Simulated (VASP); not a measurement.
## VASP 6.6.1 run: SnI₂

INCAR

```
ENCUT = 520
LWAVE = .FALSE.
NBANDS = 21
NSW = 0
EDIFF = 1E-7
LCHARG = .FALSE.
ISMEAR = -1
SIGMA = 0.02
GGA = PE
ISIF = 2
IBRION = -1
LREAL = .FALSE.
LASPH = .FALSE.
PREC = High
NELM = 120
```

KPOINTS

```
KPOINTS created by Atomic Simulation Environment
0
Gamma
6 6 6
0 0 0
```

POSCAR

```
Sn I
 1.0000000000000000
    -0.0000000000000000    3.9144023983881313    3.9144023983881313
     3.9144023983881313    0.0000000000000000    3.9144023983881313
     3.9144023983881313    3.9144023983881313   -0.0000000000000000
 Sn  I
   1   2
Cartesian
 -0.0000000000000000  0.0000000000000000  0.0000000000000000
  1.9572011991940657  1.9572011991940657  1.9572011991940657
  5.8716035975821965  5.8716035975821974  5.8716035975821974
```

The recommended PBE PAW datasets give the neutral cell 28 valence electrons.

Command

```
mpirun -np 1 vasp_std
```

Q: Predict the outcome of this run.

A: It converged. Results: gap between bands v and c on the k mesh 1.50 eV; least direct gap on the k mesh 1.72 eV; pressure 0.3 GPa. Band v is the last that the valence electrons fill when counted band by band, and c is the next.

OSZICAR

```
N       E                     dE             d eps       ncg     rms          rms(c)
DAV:   1     0.207345762948E+03    0.20735E+03   -0.12106E+04   672   0.132E+03
DAV:   2     0.168672012797E+02   -0.19048E+03   -0.18240E+03   714   0.332E+02
DAV:   3    -0.729469983762E+01   -0.24162E+02   -0.23589E+02   827   0.107E+02
DAV:   4    -0.827947430129E+01   -0.98477E+00   -0.98360E+00   791   0.230E+01
DAV:   5    -0.831676579180E+01   -0.37291E-01   -0.37290E-01   928   0.473E+00    0.383E+00
DAV:   6    -0.804661808178E+01    0.27015E+00   -0.55739E-01   782   0.405E+00    0.239E+00
DAV:   7    -0.803082538469E+01    0.15793E-01   -0.23377E-01   757   0.190E+00    0.110E+00
DAV:   8    -0.803380496229E+01   -0.29796E-02   -0.34312E-02   757   0.135E+00    0.264E-01
DAV:   9    -0.803344039964E+01    0.36456E-03   -0.75590E-03   807   0.562E-01    0.971E-02
DAV:  10    -0.803344779220E+01   -0.73926E-05   -0.80265E-04   762   0.175E-01    0.484E-02
DAV:  11    -0.803348821918E+01   -0.40427E-04   -0.17028E-04   747   0.733E-02    0.217E-02
DAV:  12    -0.803349257321E+01   -0.43540E-05   -0.15010E-05   772   0.270E-02    0.180E-02
DAV:  13    -0.803349278929E+01   -0.21608E-06   -0.11732E-06   747   0.654E-03    0.662E-03
DAV:  14    -0.803349208520E+01    0.70409E-06   -0.25327E-06   772   0.115E-02    0.188E-03
DAV:  15    -0.803349206161E+01    0.23594E-07   -0.38164E-07   727   0.356E-03
   1 F= -.80334921E+01 E0= -.80334921E+01  d E =-.857002E-12
```

On sound settings PBE gives a gap of 1.50 eV on its mesh and a pressure of 0.3 GPa for the intended cell.

The VASP run behind this (3 atoms in its input) took 38 s (wall time) on one MPI rank of Intel Xeon Platinum 8488C. The host was shared with other jobs.
